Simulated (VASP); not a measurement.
Method: PBE GGA, VASP's PBE PAW potentials (set 64) (plane waves; VASP 6.6.1).

VASP ran on this input.

**INCAR**
```
SYSTEM = Y2Zr
PREC = Accurate
ENCUT = 300
EDIFF = 1E-6
NELM = 100
ALGO = Normal
LREAL = .FALSE.
LASPH = .TRUE.
ISMEAR = 0
SIGMA = 0.1
GGA = PE
LMAXMIX = 4
LWAVE = .FALSE.
LCHARG = .FALSE.
ISIF = 2
```

File POSCAR:
```
Y2Zr
1.0
  0.0000000000   4.7988300000   4.7988300000
  4.7988300000   0.0000000000   4.7988300000
  4.7988300000   4.7988300000   0.0000000000
Y Zr
4 2
Cartesian
  1.1997075000   1.1997075000   1.1997075000
  1.1997075000   3.5991225000   3.5991225000
  3.5991225000   1.1997075000   3.5991225000
  3.5991225000   3.5991225000   1.1997075000
  7.1982450000   7.1982450000   7.1982450000
  4.7988300000   4.7988300000   4.7988300000
```

KPOINTS:
```
K-points
0
gamma
 3 3 3
```

POTCAR, in this order: Y_sv Zr_sv (PBE.64 set). Program: vasp_std.

At this cut-off the stress carries a Pulay error, which pulls relaxed volumes low.

Question: Estimate the energy per atom (σ→0), pressure, band gap (on the k-mesh).

Answer: 
```json
{
  "energy per atom (σ→0)": "-6.332 eV/atom",
  "band gap (on the k-mesh)": "none (metal, semimetal or under 0.01 eV)",
  "pressure": "-7.56 GPa"
}
```

### OSZICAR
```
...
DAV:  11    -0.380763878757E+02    0.51946E-01   -0.28808E-01   472   0.864E-01    0.746E-01
DAV:  12    -0.380773947473E+02   -0.10069E-02   -0.96801E-03   424   0.248E-01    0.167E-01
DAV:  13    -0.380773994584E+02   -0.47111E-05   -0.96311E-04   440   0.612E-02    0.143E-01
DAV:  14    -0.380774719246E+02   -0.72466E-04   -0.45847E-04   408   0.621E-02    0.131E-01
DAV:  15    -0.380774204429E+02    0.51482E-04   -0.20278E-04   424   0.255E-02    0.187E-02
DAV:  16    -0.380774190980E+02    0.13449E-05   -0.11563E-05   352   0.923E-03    0.667E-03
DAV:  17    -0.380774182222E+02    0.87581E-06   -0.43882E-07   256   0.361E-03
   1 F= -.38077418E+02 E0= -.37993204E+02  d E =-.168428E+00
```

The structure was generated: Y2Zr was put into an ordered model structure, which need not be its known phase. The cell was not relaxed at this level. The k-mesh is coarse (spacing up to 0.38 per Å, 2π included), so the numbers may not be converged in it.
